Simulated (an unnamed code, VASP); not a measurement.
# Te2W (2H-WTe2, 1 layer): VASP beside the unnamed code

One calculation is typed for both programs; each brings its own data sets. How far apart do they land? The structure shown is the start of the unnamed-code relaxation below; VASP solves that cell, so the two are compared at the walk's first step.

Program: the unnamed code. Level of theory: plane waves, with VASP 6.6.1 beside it; PBE and PBE with D3(BJ). Results are calculated unless marked as measured.

## 1. The starting structure

The cell holds 3 atoms: 2 Te and 1 W. Its edges and angles: a = 3.550 Å, b = 3.550 Å, c = 20.984 Å, α = 90.0°, β = 90.0°, γ = 120.0°. Vacuum lies along c.

## 2. The unnamed code: relaxation, PBE

The unnamed code runs on its default PAW (the set named soft_2) files.

The two programs are compared at the cell with which this relaxation starts, whose forces are those of its first step.

input.yaml

```yaml
crystal:
  lattice:
    - [3.55, 0.0, 0.0]
    - [-1.775, 3.0743901834, 0.0]
    - [0.0, 0.0, 20.9836318438]
  atoms:
    - { symbol: Te, position: [0.3333333333, 0.6666666667, 0.4050776369] }
    - { symbol: W, position: [0.0, 0.0, 0.5] }
    - { symbol: Te, position: [0.3333333333, 0.6666666667, 0.5949223631] }
kpoints:
  mp_grid: { grid: [12, 12, 1] }
hamiltonian:
  xc: pbe
scf:
  occupations: { method: fermi_dirac, width: 0.05 }
  convergence: { dr2_threshold: 1.0e-08 }
efield:
  axis: 3
  dipole_correction: true
  ramp_position: 0.97
  ramp_width: 0.04
relax:
  f_tol: 0.01
  cell: { fix: [c, alpha, beta] }
output:
  write_potential: true
  write_density: true
  volumetric_format: npy
```

The run is started by

```sh
$ dft run input.yaml --threads 4 --pin off --max-ram 16384MiB --backend cpu --events-out ev --progress --plain --runs-dir out
```

Numbers of over 12 decimals in the logs are rounded to 6 here.

Log:

```text
Warning: relax.cell: scf.convergence.dr2_threshold = 1e-8 eV is looser than the 3e-10 eV advised for a relaxation that steers and ends on the stress (1e-10 eV for each atom of the cell: 3). What an SCF threshold leaves in a stress goes as its square root, and in the free energy as the threshold itself, and one threshold admits the most on a small cell: [figures from the program's tests cut] Set scf.convergence.dr2_threshold to 3e-10 eV or tighter. The threshold is an SCF's pass mark: one that does not reach it within its budget of iterations ends unconverged, or closes short of it on a stop that the run arms, and scf.convergence.dr2_threshold's page says what that costs each kind of run
Engine: dft, aarch64-unknown-linux-gnu
Pseudopotentials: kind: paw
Pseudopotential: Te, paw, valence charge 16, recommended cutoff 420 eV (normal), Te.paw
Pseudopotential: W, paw, valence charge 14, recommended cutoff 420 eV (normal), W.paw
Functional definition: PBE
  parameter kappa = 0.804
  parameter beta = 0.066725
  exchange = pbe_x(kappa = kappa, mu = beta*pi^2/3)
  correlation = pbe_c(beta = beta)
Crystal: 3 atoms, lattice volume = 229.017 Å³
Basis set: ecut = 420 eV, 4433 PW (Γ), exchange–correlation on 48×48×288 points (8 copies of the dense FFT grid, shifted against one another)
Bands: 28, of which v1, the nominal top of the filled ones, is band 23 counted from 1 (22 counted from 0)
Symmetry: 6 space group operations
k-points: 19 of 144 (time reversal used)
Non-local potential: Te, projectors of the file, l = 0: 2, l = 1: 2, l = 2: 2, l = 3: 2
Non-local potential: W, projectors of the file, l = 0: 3, l = 1: 2, l = 2: 2, l = 3: 1
PAW form: soft (Blöchl's): semilocal exchange-correlation on the pseudo side does not see the compensation charge
PAW one-centre angular grid: Te, 590 points (default); XC on 64 Gauss nodes
PAW one-centre angular grid: W, 590 points (default); XC on 64 Gauss nodes
Initial density: superposition of atomic densities (neutral atoms: chi_scale 0, normalization atom), corrected by the library's trained network
Initial wavefunctions: pseudopotential atomic-orbital guess
Functional: x = pbe(κ = 0.804, μ = 0.219515), c = pbe(β = 0.066725)
SCF iter   1: F=—  HF=-24344.557144 eV  |F-HF|=—  |Δ(HF+E_count)|=         —  Δρ=2.72e-3  dr2=1.54e-2  ethr=1.77e-3  p=0.000 e·Å  D=8.09e-5 V/Å  ΔV_dip=-0.00 eV  dr2_dipole=2.49e-7  V_vac-E_F(+/−)=4.30/4.31 eV  ⟨swp⟩=9.4  Hψ=2683  notcnv=0
efield: sawtooth ramp at fractional position 0.9700 (set: `efield.ramp_position`, or a place that a band, a saddle search or an elastic batch's reference lends), width 0.0400; the density the first Hamiltonian is built on has a dipole p = 0.000 e·Å; the dipole correction subtracts the counter field D = 8.09e-5 V/Å, which shifts the + side's vacuum level by -0.00 eV against the − side's; the planar-averaged density in the ramp window peaks in size at 2.3e-5 e/Å³
preconditioner: auto → Resta (q_TF=auto, 2.088 Å⁻¹)  ε∞=3.2  [insulator: Δε(μ)=0.926 eV  Ē_g=6.972 eV  σ=0.050 eV  W_gap=1.00  n_scr=30 (ndim 8)  ℏωp=10.4 eV  f_vac=0.627  D(μ)=0.00/eV (n_scr^D=0)  ε∞_Penn≈3.2  vacuum switching on, ρ_ref=3.5e-3 e/Å³]
SCF iter   2: F=—  HF=-24344.560166 eV  |F-HF|=—  |Δ(HF+E_count)|=   3.02e-3  Δρ=1.48e-3  dr2=7.15e-3  ethr=3.34e-5  p=-0.000 e·Å  D=-4.35e-5 V/Å  ΔV_dip=0.00 eV  dr2_dipole=7.34e-7  V_vac-E_F(+/−)=4.22/4.22 eV  ⟨swp⟩=2.0  Hψ=929  notcnv=0  defer=2
SCF iter   3: F=—  HF=-24344.562180 eV  |F-HF|=—  |Δ(HF+E_count)|=   2.01e-3  Δρ=1.06e-3  dr2=7.90e-3  ethr=1.55e-5  p=0.000 e·Å  D=1.61e-4 V/Å  ΔV_dip=-0.00 eV  dr2_dipole=3.87e-6  V_vac-E_F(+/−)=4.08/4.08 eV  ⟨swp⟩=2.2  Hψ=736  notcnv=0  defer=2
SCF iter   4: F=—  HF=-24344.561783 eV  |F-HF|=—  |Δ(HF+E_count)|=   3.98e-4  Δρ=1.58e-4  dr2=1.07e-4  ethr=1.55e-5  p=-0.000 e·Å  D=-6.59e-5 V/Å  ΔV_dip=0.00 eV  dr2_dipole=6.58e-7  V_vac-E_F(+/−)=4.06/4.06 eV  ⟨swp⟩=2.1  Hψ=598  notcnv=0  defer=2
SCF iter   5: F=—  HF=-24344.561806 eV  |F-HF|=—  |Δ(HF+E_count)|=   2.31e-5  Δρ=5.94e-5  dr2=4.83e-5  ethr=2.33e-7  p=0.000 e·Å  D=2.70e-4 V/Å  ΔV_dip=-0.01 eV  dr2_dipole=1.22e-5  V_vac-E_F(+/−)=4.04/4.04 eV  ⟨swp⟩=2.1  Hψ=707  notcnv=0  defer=2
SCF iter   6: F=—  HF=-24344.561823 eV  |F-HF|=—  |Δ(HF+E_count)|=   1.78e-5  Δρ=6.46e-5  dr2=1.33e-4  ethr=1.05e-7  p=-0.001 e·Å  D=-5.27e-4 V/Å  ΔV_dip=0.01 eV  dr2_dipole=4.54e-5  V_vac-E_F(+/−)=4.04/4.03 eV  ⟨swp⟩=2.0  Hψ=618  notcnv=0  defer=2
[...]
relax step   4: F+E_penalty+E_count = -24344.93364700 eV  Δ(F+E_penalty+E_count) = -1.072e-3 eV  max|allowed force component| = 4.839e-3 eV/Å  Δτ_max = 0.0044 Å  P = -0.010 GPa  Ω = 230.096 Å³  energy of the carried Pulay correction = -7.185e-5 eV  fix = [c, alpha, beta]  reactions: c -0.013 GPa  (8 SCF iters, accepted)
Initial wavefunctions: pseudopotential atomic-orbital guess (no wavefunctions were taken with the density)
iter 1 solved again at ethr=2.68e-7 eV; its pass at ethr=3.10e-3 eV (dr2=1.23e-4 eV) is discarded
SCF iter   1: F=—  HF=-24344.933008 eV  |F-HF|=—  |Δ(HF+E_count)|=         —  Δρ=4.31e-5  dr2=9.65e-8  ethr=2.68e-7  p=-0.000 e·Å  D=-3.70e-6 V/Å  ΔV_dip=0.00 eV  dr2_dipole=5.60e-10  V_vac-E_F(+/−)=4.15/4.15 eV  ⟨swp⟩=4.2  Hψ=4508  notcnv=0
efield: sawtooth ramp at fractional position 0.9700 (set: `efield.ramp_position`, or a place that a band, a saddle search or an elastic batch's reference lends), width 0.0400; the density the first Hamiltonian is built on has a dipole p = -0.000 e·Å; the dipole correction subtracts the counter field D = -3.70e-6 V/Å, which shifts the + side's vacuum level by +0.00 eV against the − side's; the planar-averaged density in the ramp window peaks in size at 3.9e-6 e/Å³
eigensolver tolerance schedule: the retry pair's looser diagonalisation over-reported the residual by 1275.07 of it (diagonalisation noise at 0.12 of the residual, at the tolerance the schedule requests for it); recorded, not acted on — ethr = c·dr2/N_el stays at c = 1.0e-1
preconditioner: auto → Resta (q_TF=auto, 2.086 Å⁻¹)  ε∞=2.9  [insulator: Δε(μ)=1.062 eV  Ē_g=7.459 eV  σ=0.050 eV  W_gap=1.00  n_scr=30 (ndim 8)  ℏωp=10.4 eV  f_vac=0.643  D(μ)=0.00/eV (n_scr^D=0)  ε∞_Penn≈2.9  vacuum switching on, ρ_ref=4.0e-3 e/Å³]
SCF iter   2: F=—  HF=-24344.933482 eV  |F-HF|=—  |Δ(HF+E_count)|=   4.74e-4  Δρ=2.16e-5  dr2=2.84e-8  ethr=2.10e-10  p=0.000 e·Å  D=1.45e-6 V/Å  ΔV_dip=-0.00 eV  dr2_dipole=8.46e-10  V_vac-E_F(+/−)=4.15/4.15 eV  ⟨swp⟩=3.5  Hψ=1209  notcnv=0
SCF iter   3: F=—  HF=-24344.933711 eV  |F-HF|=—  |Δ(HF+E_count)|=   2.29e-4  Δρ=3.14e-6  dr2=5.86e-8  ethr=2.17e-11  p=-0.000 e·Å  D=-1.37e-5 V/Å  ΔV_dip=0.00 eV  dr2_dipole=1.63e-8  V_vac-E_F(+/−)=4.15/4.15 eV  ⟨swp⟩=15.5  Hψ=4210  notcnv=0  recentre
SCF iter   4: F=-24344.933723 eV  HF=-24344.933722 eV  |F-HF|=1.66e-6  |Δ(HF+E_count)|=   1.07e-5  Δρ=7.98e-7  dr2=2.09e-9  ethr=2.17e-11  p=0.000 e·Å  D=6.96e-7 V/Å  ΔV_dip=-0.00 eV  dr2_dipole=4.75e-10  V_vac-E_F(+/−)=4.15/4.15 eV  ⟨swp⟩=9.2  Hψ=3669  notcnv=0
SCF 5 converged in 4 iterations: F = -24344.933723 eV  dr2 = 2.09e-9
relax step   5: F+E_penalty+E_count = -24344.93372342 eV  Δ(F+E_penalty+E_count) = -7.642e-5 eV  max|allowed force component| = 4.859e-3 eV/Å  Δτ_max = 0.0000 Å  P = -0.009 GPa  Ω = 230.096 Å³  fix = [c, alpha, beta]  reactions: c -0.012 GPa  stress off target by 7.44e-3 GPa on what of the cell is left free  SCF on the basis re-selected at this cell (its energy is not comparable with the rows above)  (4 SCF iters)
basis re-selected at this cell: Δ(F+E_penalty+E_count) = -7.642e-5 eV, ΔP = +0.001 GPa vs the last step (what re-selecting the basis moved, of the pressure what is left beyond the Pulay correction that the steps carried, after the strain that the cell walked since its last selection, with what the two solves' SCF thresholds leave and, on support functions, any second-order correction that the steps lacked; it is no m [...]
WARN: The input density's exchange-correlation potential varies sharply where the density is thin. Do not read a vacuum level from v_tot or v_xc, or from such a field of the output density. On a cell that repeats whose density bears no net charge and no dipole along the vacuum's axis use v_es (v_loc + v_h of the components); under efield.dipole_correction with no amplitude use v_es + v_field, which holds any external [...]
SCF converged after 4 iterations
Free energy (F): -24344.933723 eV
Harris-Foulkes:  -24344.933722 eV  (|F-HF|=1.66e-6)
Internal energy: -24344.933723 eV  (E = F + TS)
E sigma→0 (E₀):  -24344.933723 eV
Entropy (-TS):   -0.000001 eV (-0.000 meV/atom)
Fermi energy:    1.568045 eV
Dipole field:    D = -0.000027 V/Å  (p = -0.000034 e·Å, saw-weighted, corrected)
Work function:   Φ+ = 4.1465 eV   Φ− = 4.1460 eV
Levels:          The Fermi level and band energies are counted from a zero that moves with the ramp; work functions are not
--- Per-component energies (eV) ---
  E_band       = -1142.705296
  E_kinetic    = 811.665171
  E_local      = -36080.512454  (includes V_loc(G=0)·N_el)
  E_nonlocal   = -618.348266
  E_hartree    = 18038.994288
  E_xc         = -515.113294
  E_vxc        = -446.618550  (∫ρ·V_xc dr)
  E_paw        = -17888.440197  (= ΣΔE_a)
  E_vpaw       = -886.884472  (= ΣTr[D̂ρ^β])
  E_aug_tail   = -0.000439  (compensation charges beyond the density's cutoff)
  E_efield     = 0.000000  (sawtooth field / dipole correction)
  E_vefield    = 0.000257  (∫n·V_field dr)
  E_ewald      = 11906.821467
  E_smearing   = -0.000001  (= −TS)
  E_closure    = -0.000000  (closes the sum)
  Σ components = -24344.933723   (vs F -24344.933723, Δ=0.00e0)
--- Forces (eV/Å), atoms counted from 1 ---
  atom   1  Te    -0.00000000    -0.00000000     0.00484421
  atom   2  W      0.00000000     0.00000000     0.00002137
  atom   3  Te     0.00000000    -0.00000000    -0.00485632
  max |Σ_I F_I| component: 9.26e-6 eV/Å
--- Stress (GPa, compression-positive) ---
       -0.007437       0.000000      -0.000000
        0.000000      -0.007437       0.000000
       -0.000000       0.000000      -0.012312
  P = ⅓ Tr σ = -0.0091 GPa (-0.091 kbar)
--- Band table (eV; the first three rows and the last of 19) ---
  k-point 0: bands = [... 19 lower, -0.7806, 0.1232, 0.1232, 0.5233, 4.0652, 4.0652, 4.3297, 4.3297, ... 1 higher]
  k-point 1: bands = [... 19 lower, -0.6994, -0.0211, 0.1339, 0.5126, 3.7196, 3.7606, 4.1333, 4.1827, ... 1 higher]
  k-point 2: bands = [... 19 lower, -0.4714, -0.3685, -0.0230, 0.4155, 2.9931, 3.3229, 3.6894, 4.4414, ... 1 higher]
  k-point 18: bands = [... 19 lower, -2.1599, -2.1433, -0.8552, 1.0349, 2.0969, 3.1091, 3.8479, 5.2543, ... 1 higher]
--- Relaxed structure (4 steps of the walk, 4 accepted, 1 SCFs on fresh bases) ---
  F+E_penalty+E_count = -24344.93372342 eV   max|allowed force component| = 4.859e-3 eV/Å   (the final SCF, on the basis selected at the relaxed cell)
  cell:  # Å, volume = 230.0957 Å³
    - [3.558350, 0, 0]
    - [-1.779175, 3.081621, 0]
    - [0, 0, 20.9836318438]
  atoms:
    - { symbol: Te, position: [0.333333, 0.666667, 0.413547] }
    - { symbol: W, position: [0, -2.8783561326477374e-17, 0.500000] }
    - { symbol: Te, position: [0.333333, 0.666667, 0.586453] }
```

Run time: 15 s. Hardware: 4 threads of Arm Neoverse V1, shared host; peak memory 0.57 GiB.

The column dr2 measures how far the density is from self-consistency, as an energy; F and HF (Harris–Foulkes) agree once it is small.

## 3. VASP: single point, PBE, start cell

The same cell, functional, mesh and smearing now go to VASP, with its own data sets.

Lines of VASP's logs that name or quote its potential files are left out.

INCAR

```
SYSTEM = Te2W
PREC = Accurate
ENCUT = 520
EDIFF = 1E-06
NELM = 120
ISMEAR = -1
SIGMA = 0.05
LREAL = .FALSE.
ALGO = Normal
GGA = PE
NBANDS = 15
LASPH = .TRUE.
LORBIT = 11
LWAVE = .FALSE.
LCHARG = .FALSE.
ISIF = 2
LDIPOL = .TRUE.
IDIPOL = 3
DIPOL = 0.5 0.5 0.5
LVHAR = .TRUE.
GGA_COMPAT = .FALSE.
EFERMI = MIDGAP
NELMDL = -8
KPAR = 2
```

POSCAR

```
Te2W
1.0
    3.5500000000      0.0000000000      0.0000000000
   -1.7750000000      3.0743900000      0.0000000000
    0.0000000000      0.0000000000     20.9836320000
Te W
2 1
Direct
    0.3333332791      0.6666665582      0.4050776338
    0.3333332791      0.6666665582      0.5949223662
    0.0000000000      0.0000000000      0.5000000000
```

KPOINTS

```
Automatic mesh
0
Gamma
12 12 1
0 0 0
```

PAW data sets: Te and W (PBE family, release 64).

The run is started by

```sh
$ mpirun -np 2 vasp_std
```

Log:

```text
[banner, memory and clock lines left out]
running    2 mpi-ranks, on    1 nodes
 distrk:  each k-point on    1 cores,    2 groups
 distr:  one band on    1 cores,    1 groups

 POSCAR found type information on POSCAR TeW
 POSCAR found :  2 types and       3 ions
 LDA part: xc-table for (Slater+PW92), standard interpolation
 POSCAR, INCAR and KPOINTS ok, starting setup
 FFT: planning ... GRIDC
 FFT: planning ... GRID_SOFT
 FFT: planning ... GRID
 WAVECAR not read
 entering main loop
       N       E                     dE             d eps       ncg     rms          rms(c)
DAV:   1     0.101036556691E+03    0.10104E+03   -0.57657E+03   570   0.866E+02
DAV:   2    -0.893093444086E+01   -0.10997E+03   -0.10168E+03   878   0.149E+02
DAV:   3    -0.197287285004E+02   -0.10798E+02   -0.10633E+02   808   0.523E+01
DAV:   4    -0.200382688062E+02   -0.30954E+00   -0.30822E+00   767   0.109E+01
DAV:   5    -0.200461271718E+02   -0.78584E-02   -0.78566E-02   885   0.168E+00
DAV:   6    -0.200462922363E+02   -0.16506E-03   -0.16506E-03   841   0.180E-01
DAV:   7    -0.200462965167E+02   -0.42804E-05   -0.42804E-05   908   0.283E-02
DAV:   8    -0.200462965777E+02   -0.60965E-07   -0.60988E-07   673   0.299E-03    0.158E+01
DAV:   9    -0.194488676380E+02    0.59743E+00   -0.32715E+00   815   0.103E+01    0.705E+00
DAV:  10    -0.194030375651E+02    0.45830E-01   -0.33342E+00   717   0.108E+01    0.472E+00
DAV:  11    -0.190862973687E+02    0.31674E+00   -0.61765E-01   703   0.519E+00    0.903E-01
DAV:  12    -0.190873987899E+02   -0.11014E-02   -0.10268E-01   739   0.181E+00    0.445E-01
DAV:  13    -0.190844938969E+02    0.29049E-02   -0.48008E-03   787   0.474E-01    0.300E-01
DAV:  14    -0.190834249987E+02    0.10689E-02   -0.14326E-03   766   0.204E-01    0.223E-01
[...]
DAV:  20    -0.190837562841E+02   -0.26251E-04   -0.27650E-06   654   0.662E-03    0.600E-03
DAV:  21    -0.190837674200E+02   -0.11136E-04   -0.21596E-06   573   0.802E-03    0.177E-03
DAV:  22    -0.190837700881E+02   -0.26681E-05   -0.31976E-07   553   0.408E-03    0.215E-03
DAV:  23    -0.190837716924E+02   -0.16043E-05   -0.65971E-08   572   0.118E-03    0.226E-03
DAV:  24    -0.190837737673E+02   -0.20748E-05   -0.36755E-07   533   0.214E-03    0.846E-04
DAV:  25    -0.190837748469E+02   -0.10796E-05   -0.32988E-08   544   0.119E-03    0.119E-03
DAV:  26    -0.190837771231E+02   -0.22762E-05   -0.67065E-08   509   0.105E-03    0.570E-04
DAV:  27    -0.190837775414E+02   -0.41834E-06   -0.13378E-08   481   0.513E-04
   1 F= -.19083778E+02 E0= -.19083773E+02  d E =-.877086E-05
```

OUTCAR, selected parts (step 3):

```text
ion  position               nearest neighbor table
   1  0.333  0.667  0.405-   3 2.86   3 2.86   3 2.86
   2  0.333  0.667  0.595-   3 2.86   3 2.86   3 2.86
   3  0.000  0.000  0.500-   1 2.86   2 2.86   1 2.86   2 2.86   1 2.86   2 2.86

  LATTYP: Found a hexagonal cell.
 ALAT       =     3.5500000000
 C/A-ratio  =     5.9108822535

 Subroutine GETGRP returns: Found 12 space group operations
 (whereof 12 operations were pure point group operations)

The static configuration has the point symmetry D_3h.

 Found     19 irreducible k-points:

   k-points           NKPTS =     19   k-points in BZ     NKDIM =     19   number of bands    NBANDS=     15

   dimension x,y,z NGX =    28 NGY =   28 NGZ =  160
   dimension x,y,z NGXF=    56 NGYF=   56 NGZF=  320

   ENCUT  =  520.0 eV  38.22 Ry    6.18 a.u.   6.60  6.60 39.02*2*pi/ulx,y,z

   NELECT =      18.0000    total number of electrons

 k-points in reciprocal lattice and weights: Automatic mesh
   0.00000000  0.00000000  0.00000000       0.007
   0.08333333  0.00000000  0.00000000       0.042
   0.16666667  0.00000000  0.00000000       0.042
   0.25000000  0.00000000  0.00000000       0.042
   0.33333333  0.00000000  0.00000000       0.042
   0.41666667  0.00000000  0.00000000       0.042
   0.50000000  0.00000000  0.00000000       0.021
   0.08333333  0.08333333  0.00000000       0.042
   0.16666667  0.08333333  0.00000000       0.083
[...]
0.33333333  0.25000000  0.00000000       0.083
   0.33333333  0.33333333  0.00000000       0.014

 dipolmoment           0.000000      0.000000      0.000000 electrons x Angstroem

 average (electrostatic) potential at core
       1 -94.9835       2 -94.9835       3 -46.6049

 E-fermi :  -0.2055

 k-point     1 :       0.0000    0.0000    0.0000
  band No.  band energies     occupation
    ...
      5      -1.8681      2.00000
      6      -1.8681      2.00000
      7      -1.5114      2.00000
      8      -1.1374      2.00000
      9      -1.1373      2.00000
     10       2.2390      0.00000
     11       2.2390      0.00000
     12       2.3070      0.00000
     13       2.3070      0.00000
     14       2.8606      0.00000
    ...

 k-point     2 :       0.0833    0.0000    0.0000
  band No.  band energies     occupation
    ...
      5      -2.1336      2.00000
      6      -1.7895      2.00000
      7      -1.4830      2.00000
      8      -1.2738      2.00000
      9      -1.2484      2.00000
     10       1.6965      0.00000
     11       1.8446      0.00000
     12       2.1314      0.00000
     13       2.3070      0.00000
     14       3.1078      0.00000
    ...

 k-point     3 :       0.1667    0.0000    0.0000
  band No.  band energies     occupation
    ...
      5      -2.8479      2.00000
      6      -1.6992      2.00000
      7      -1.6047      2.00000
      8      -1.5728      2.00000
      9      -1.4668      2.00000
     10       0.8809      0.00000
     11       1.3667      0.00000
     12       1.7351      0.00000
     13       2.4425      0.00000
     14       3.4087      0.00000
    ...

  Total       -2.7981002     -2.7980999     -8.1203854      0.0000000      0.0000000      0.0000000
  in kB      -19.5751850    -19.5751827    -56.8092753      0.0000000      0.0000000      0.0000000
  external PRESSURE =     -31.9865477 kB  Pullay stress =       0.0000000 kB

  energy-cutoff  :      520.00
  volume of cell :      229.02
      direct lattice vectors                 reciprocal lattice vectors
     3.550000000  0.000000000  0.000000000     0.281690141  0.162633888  0.000000000
    -1.775000000  3.074390000  0.000000000     0.000000000  0.325267777  0.000000000
     0.000000000  0.000000000 20.983632000     0.000000000  0.000000000  0.047656192

 POSITION                                       TOTAL-FORCE (eV/Angst)
 -----------------------------------------------------------------------------------
      0.00000      2.04959      8.50000        -0.000000     -0.000000      2.035464
      0.00000      2.04959     12.48363        -0.000000      0.000000     -2.035464
      0.00000      0.00000     10.49182         0.000000     -0.000000      0.000000
 -----------------------------------------------------------------------------------
    total drift:                                0.000000      0.000196     -0.000000

  FREE ENERGIE OF THE ION-ELECTRON SYSTEM (eV)
  ---------------------------------------------------
  free  energy   TOTEN  =       -19.0837775414 eV

  energy  without entropy=      -19.0837687706  energy(sigma->0) =      -19.08377316

 vacuum level on the upper side and lower side of the slab         3.831         3.831

 total charge
# of ion       s       p       d       tot
------------------------------------------
    1        1.384   1.928   0.050   3.362
    2        1.384   1.928   0.050   3.362
    3        0.462   0.424   3.920   4.806
--------------------------------------------------
tot          3.231   4.281   4.019  11.531

[... 3 further parts left out ...]
```

This run has no spin polarisation, so a moment on W, if there is one, isn't seen. The data set W keeps the semicore shell frozen, which is cheaper and a little less accurate.

(Continued in part 2 of 2.)

[Lines on the potential files, build, host, timing and source positions are cut from VASP's logs without a mark.]

[Logs are printed without paths, hosts, clocks, repeated set-up lines and the standing remarks that a program may print on its own settings, such as how far it seeks lower states.]

[Hosts, paths, dates, database ids (printed as entryN), source tags and the programs' standing remarks are cut or masked in the printed files.]

[VASP runs that did not converge can be left out without a line of their own.]
